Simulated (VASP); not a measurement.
# Li3SI (Pm-3m) in VASP: further runs

The runs below take Li3SI through single point, with LDA.

Program: VASP 6.6.1. These are calculated values, not measurements. Logs are shortened: lines on timing, memory, paths and dates and some standing lists are left out, and cuts for length are marked.

### Step 1. Starting point

It takes space group Pm-3m (No. 221, cubic). The conventional cell has a = 4.610 Å, b = 4.610 Å, c = 4.610 Å, α = 90.00°, β = 90.00°, γ = 90.00°. I (site symmetry m-3m) has 12 Li at 3.26 Å as nearest neighbours. S (site symmetry m-3m) has 6 Li at 2.30 Å as nearest neighbours. Around Li (site symmetry 4/mmm) lie 2 S at 2.30 Å.

The cell was built by a generator and needn't be a form met in nature.

### Step 2. Single point, LDA (strain hydro of -0.005)

The input, INCAR:

```
SYSTEM = Li3SI
ALGO = Normal
EDIFF = 1E-6
ENCUT = 520
GGA = CA
ISIF = 2
ISMEAR = 0
LASPH = .TRUE.
LCHARG = .FALSE.
LREAL = .FALSE.
LWAVE = .FALSE.
NBANDS = 19
NELM = 80
PREC = Accurate
SIGMA = 0.01
```

The input, KPOINTS:

```
k-points
0
G
  4 4 4
  0 0 0
```

The input, POSCAR:

```
Li3SI
1.0
    4.5868193693      0.0000000000      0.0000000000
    0.0000000000      4.5868193693      0.0000000000
    0.0000000000      0.0000000000      4.5868193693
I S Li
1 1 3
Direct
    0.0000000000      0.0000000000      0.0000000000
    0.5000000000      0.5000000000      0.5000000000
    0.5000000000      0.5000000000      0.0000000000
    0.5000000000      0.0000000000      0.5000000000
    0.0000000000      0.5000000000      0.5000000000
```

Potentials or basis: VASP PAW LDA potentials, release 64 (I, S, Li_sv).

Started as:

```
cat potpaw_LDA.64/I/POTCAR potpaw_LDA.64/S/POTCAR potpaw_LDA.64/Li_sv/POTCAR > POTCAR
mpirun -np 1 vasp_std > vasp.out
```

OUTCAR:

```text
SYSTEM = Li3SI
   EDIFF = 1E-6
   ENCUT = 520
   GGA = CA
   ISIF = 2
   ISMEAR = 0
   LASPH = .TRUE.
   LREAL = .FALSE.
   NELM = 80
   PREC = Accurate

 ion  position               nearest neighbor table
   1  0.000  0.000  0.000-
   2  0.500  0.500  0.500-   3 2.29   4 2.29   5 2.29   3 2.29   4 2.29   5 2.29
   3  0.500  0.500  0.000-   2 2.29   2 2.29
   4  0.500  0.000  0.500-   2 2.29   2 2.29
   5  0.000  0.500  0.500-   2 2.29   2 2.29

  LATTYP: Found a simple cubic cell.
 ALAT       =     4.5868193693

  Lattice vectors:

 A1 = (   4.5868193693,   0.0000000000,   0.0000000000)
 A2 = (   0.0000000000,   4.5868193693,   0.0000000000)
 A3 = (   0.0000000000,   0.0000000000,   4.5868193693)

Analysis of symmetry for initial positions (statically):
=====================================================================
 Subroutine PRICEL returns:
 Original cell was already a primitive cell.

 Routine SETGRP: Setting up the symmetry group for a
 simple cubic supercell.

 Subroutine GETGRP returns: Found 48 space group operations
 (whereof 48 operations were pure point group operations)
 out of a pool of 48 trial point group operations.

The static configuration has the point symmetry O_h .

Analysis of symmetry for dynamics (positions and initial velocities):
=====================================================================
 Subroutine PRICEL returns:
 Original cell was already a primitive cell.

 Routine SETGRP: Setting up the symmetry group for a
 simple cubic supercell.

 Subroutine GETGRP returns: Found 48 space group operations
 (whereof 48 operations were pure point group operations)
 out of a pool of 48 trial point group operations.

The dynamic configuration has the point symmetry O_h .

 Subroutine INISYM returns: Found 48 space group operations
 (whereof 48 operations are pure point group operations),
 and found     1 'primitive' translations

----------------------------------------------------------------------------------------

                                     Primitive cell

  volume of cell :      96.5017

  direct lattice vectors                    reciprocal lattice vectors
     4.586819369  0.000000000  0.000000000     0.218015997  0.000000000  0.000000000
     0.000000000  4.586819369  0.000000000     0.000000000  0.218015997  0.000000000
     0.000000000  0.000000000  4.586819369     0.000000000  0.000000000  0.218015997

  length of vectors
     4.586819369  4.586819369  4.586819369     0.218015997  0.218015997  0.218015997

  position of ions in fractional coordinates (direct lattice)
     0.000000000  0.000000000  0.000000000
     0.500000000  0.500000000  0.500000000
     0.500000000  0.500000000  0.000000000
     0.500000000  0.000000000  0.500000000
     0.000000000  0.500000000  0.500000000

  ion indices of the primitive-cell ions
   primitive index   ion index
                 1           1
                 2           2
                 3           3
                 4           4
                 5           5

----------------------------------------------------------------------------------------

 KPOINTS: k-points

Automatic generation of k-mesh.
 Grid dimensions read from file:
 generate k-points for:    4    4    4

 Generating k-lattice:

  Cartesian coordinates                     Fractional coordinates (reciprocal lattice)
     0.054503999  0.000000000  0.000000000     0.250000000  0.000000000  0.000000000
     0.000000000  0.054503999  0.000000000     0.000000000  0.250000000  0.000000000
     0.000000000  0.000000000  0.054503999     0.000000000  0.000000000  0.250000000

  Length of vectors
     0.054503999  0.054503999  0.054503999

  Shift w.r.t. Gamma in fractional coordinates (k-lattice)
     0.000000000  0.000000000  0.000000000

 Subroutine IBZKPT returns following result:
 ===========================================

 Found     10 irreducible k-points:

 Following reciprocal coordinates:
            Coordinates               Weight
  0.000000  0.000000  0.000000      1.000000
  0.250000  0.000000  0.000000      6.000000
  0.500000  0.000000  0.000000      3.000000
  0.250000  0.250000  0.000000     12.000000
  0.500000  0.250000  0.000000     12.000000
  0.500000  0.500000  0.000000      3.000000
  0.250000  0.250000  0.250000      8.000000
  0.500000  0.250000  0.250000     12.000000
  0.500000  0.500000  0.250000      6.000000
  0.500000  0.500000  0.500000      1.000000
   k-points           NKPTS =     10   k-points in BZ     NKDIM =     10   number of bands    NBANDS=     19
   number of dos      NEDOS =    301   number of ions     NIONS =      5
   total plane-waves  NPLWV =  46656
   dimension x,y,z NGX =    36 NGY =   36 NGZ =   36
   dimension x,y,z NGXF=    72 NGYF=   72 NGZF=   72
   ions per type =               1   1   3
   NGX,Y,Z   is equivalent  to a cutoff of  13.05, 13.05, 13.05 a.u.
   NGXF,Y,Z  is equivalent  to a cutoff of  26.10, 26.10, 26.10 a.u.
 SYSTEM =  Li3SI
   PREC   = accura    normal or accurate (medium, high low for compatibility)
   ISTART =      0    job   : 0-new  1-cont  2-samecut
   ICHARG =      2    charge: 1-file 2-atom 10-const
   ISPIN  =      1    spin polarized calculation?
   LNONCOLLINEAR =      F non collinear calculations
   LSORBIT =      F    spin-orbit coupling
   LASPH  =      T    aspherical Exc in radial PAW
   ENCUT  =  520.0 eV  38.22 Ry    6.18 a.u.   8.53  8.53  8.53*2*pi/ulx,y,z
   NELM   =     80;   NELMIN=  2; NELMDL= -5     # of ELM steps
   EDIFF  = 0.1E-05   stopping-criterion for ELM
   LREAL  =      F    real-space projection
   EDIFFG = 0.1E-04   stopping-criterion for IOM
   NSW    =      0    number of steps for IOM
   IBRION =     -1    ionic relax: 0-MD 1-quasi-New 2-CG
   NFREE  =      0    steps in history (QN), initial steepest desc. (CG)
   ISIF   =      2    stress and relaxation
   ISYM   =      2    0-nonsym 1-usesym 2-fastsym
   POTIM  = 0.5000    time-step for ionic-motion
   TEBEG  =    0.0;   TEEND  =   0.0 temperature during run
   PSTRESS=    0.0 pullay stress
   NELECT =      22.0000    total number of electrons
   NUPDOWN=      -1.0000    fix difference up-down
   EMIN   =  10.00;   EMAX   =-10.00  energy-range for DOS
   EFERMI =   0.00;   METHOD = LEGACY
   ISMEAR =     0;   SIGMA  =   0.01  broadening in eV -4-tet -1-fermi 0-gaus
   EFERMI_NEDOS =   21; number of points for ismear=-14 and -15
   IALGO  =     38    algorithm
   IMIX   =      4    mixing-type and parameters
     AMIX     =   0.40;   BMIX     =  1.00
     AMIX_MAG =   1.60;   BMIX_MAG =  1.00
  volume/ion in A,a.u.               =      19.30       130.25
  Fermi-wavevector in a.u.,A,eV,Ry     =   1.000086  1.889889 13.608171  1.000172
  Thomas-Fermi vector in A             =   2.132419
   LORBIT       =      0    0 simple, 1 ext, 2 COOP (PROOUT), +10 PAW based schemes
   GGA     = CA    functional components
   LHFCALC =     F    Hartree Fock is set to
   AEXX    =    0.0000 exact exchange contribution
   IVDW    =     0    specifies the selected vdW correction
   LEPSILON=     F    determine dielectric tensor
   LRPA    =     F    only Hartree local field effects (RPA)
 non-spin polarized calculation
 Gauss-broadening in eV      SIGMA  =   0.01
  energy-cutoff  :      520.00
  volume of cell :       96.50
 maximum number of plane-waves:      2624
 NGX is ok and might be reduce to    36
   NGX = 17   NGY = 17   NGZ = 17

 number of electron      22.0000015 magnetization

 Free energy of the ion-electron system (eV)
  ---------------------------------------------------
  ext. energy  EPLUGINS =         0.00000000
  ---------------------------------------------------
  free energy    TOTEN  =       -19.19866743 eV

  energy without entropy =      -19.19866743  energy(sigma->0) =      -19.19866743

 E-fermi :   2.4532     XC(G=0):  -8.7795

 val. band max:        2.2858095585   @ k =   0.5000   0.5000   0.0000
 cond. band min:       5.4933738201   @ k =   0.5000   0.5000   0.0000
 fundamental gap:      3.2075642616
 Fermi energy:         2.4531869747

 k-point     1 :       0.0000    0.0000    0.0000
  band No.  band energies     occupation
      1     -41.3436      2.00000
      2     -41.3308      2.00000
      3     -41.3308      2.00000
      4      -9.6033      2.00000
      5      -8.0131      2.00000
      6      -0.1928      2.00000
[... 11 lines left out ...]
     18      10.9276      0.00000
     19      10.9276      0.00000

 k-point     2 :       0.2500    0.0000    0.0000
  band No.  band energies     occupation
      1     -41.3420      2.00000
      2     -41.3325      2.00000
      3     -41.3309      2.00000
      4      -9.4942      2.00000
      5      -8.1498      2.00000
      6      -0.1624      2.00000
[... 11 lines left out ...]
     18      10.8735      0.00000
     19      10.8779      0.00000

 k-point     3 :       0.5000    0.0000    0.0000
  band No.  band energies     occupation
      1     -41.3394      2.00000
      2     -41.3350      2.00000
      3     -41.3309      2.00000
      4      -9.3584      2.00000
      5      -8.3126      2.00000
      6      -0.0928      2.00000
[... 11 lines left out ...]
     18       9.8360      0.00000
     19      10.1795      0.00000

 k-point     4 :       0.2500    0.2500    0.0000
  band No.  band energies     occupation
      1     -41.3405      2.00000
      2     -41.3330      2.00000
      3     -41.3318      2.00000
      4      -9.4059      2.00000
      5      -8.2285      2.00000
      6      -0.6135      2.00000
[... 99 lines left out ...]
     18      11.1348      0.00000
     19      11.2916      0.00000

 k-point     9 :       0.5000    0.5000    0.2500
  band No.  band energies     occupation
      1     -41.3350      2.00000
      2     -41.3349      2.00000
      3     -41.3349      2.00000
      4      -9.1891      2.00000
      5      -8.3509      2.00000
      6      -0.7170      2.00000
[... 11 lines left out ...]
     18      11.2378      0.00000
     19      11.6263      0.00000

 k-point    10 :       0.5000    0.5000    0.5000
  band No.  band energies     occupation
      1     -41.3348      2.00000
      2     -41.3348      2.00000
      3     -41.3348      2.00000
      4      -9.1310      2.00000
      5      -8.3704      2.00000
      6      -0.2545      2.00000
[... 11 lines left out ...]
     18      11.3458      0.00000
     19      11.3458      0.00000

------------------------ aborting loop because EDIFF is reached ----------------------------------------

  FORCE on cell =-STRESS in cart. coord.  units (eV):
  Direction    XX          YY          ZZ          XY          YZ          ZX
  --------------------------------------------------------------------------------------
  -------------------------------------------------------------------------------------
  Total        0.2922689      0.2922689      0.2922689     -0.0000000     -0.0000000      0.0000000
  in kB        4.8524184      4.8524184      4.8524184     -0.0000000     -0.0000000      0.0000000
  external PRESSURE =       4.8524184 kB  Pullay stress =       0.0000000 kB

 VOLUME and BASIS-vectors are now :
 -----------------------------------------------------------------------------
  energy-cutoff  :      520.00
  volume of cell :       96.50
      direct lattice vectors                 reciprocal lattice vectors
     4.586819369  0.000000000  0.000000000     0.218015997  0.000000000  0.000000000
     0.000000000  4.586819369  0.000000000     0.000000000  0.218015997  0.000000000
     0.000000000  0.000000000  4.586819369     0.000000000  0.000000000  0.218015997

 POSITION                                       TOTAL-FORCE (eV/Angst)
 -----------------------------------------------------------------------------------
      0.00000      0.00000      0.00000         0.000000      0.000000      0.000000
      2.29341      2.29341      2.29341         0.000000      0.000000      0.000000
      2.29341      2.29341      0.00000         0.000000      0.000000      0.000000
      2.29341      0.00000      2.29341         0.000000      0.000000      0.000000
      0.00000      2.29341      2.29341         0.000000      0.000000      0.000000
 -----------------------------------------------------------------------------------
    total drift:                                0.000000      0.000000      0.000000

  FREE ENERGIE OF THE ION-ELECTRON SYSTEM (eV)
  ---------------------------------------------------
  free  energy   TOTEN  =       -19.1986674263 eV

  energy  without entropy=      -19.1986674263  energy(sigma->0) =      -19.19866743
```

Wall time 7.4 s (1 thread of Intel Xeon 6975P-C (Granite Rapids), shared host); peak memory 0.18 GiB.

What came out:

* Free energy: -19.1987 eV
* Band gap on the k mesh: 3.21 eV, direct

Levels at points of the mesh, in eV from the valence-band top:
| k point | band 9 | band 10 | band 11 | band 12 | band 13 | band 14 |
| --- | --- | --- | --- | --- | --- | --- |
| (0.00, 0.00, 0.00) | -0.27 | -0.27 | -0.27 | 3.90 | 4.53 | 4.53 |
| (0.50, 0.00, 0.00) | -1.56 | -1.30 | -1.30 | 4.63 | 5.86 | 7.01 |
| (0.50, 0.50, 0.00) | -1.03 | 0.00 | 0.00 | 3.21 | 4.97 | 5.05 |
| (0.50, 0.50, 0.50) | -1.42 | -1.42 | -1.42 | 6.84 | 6.84 | 6.84 |

Caveat: the cutoff is under 1.25 times the usual one of these potentials, so pressure, stress and relaxed cells hold a basis-set (Pulay) error; spin-orbit coupling is left out, which moves the levels of the heavy elements. A k mesh can miss the band edges.

(Continued in part 2 of 2.)
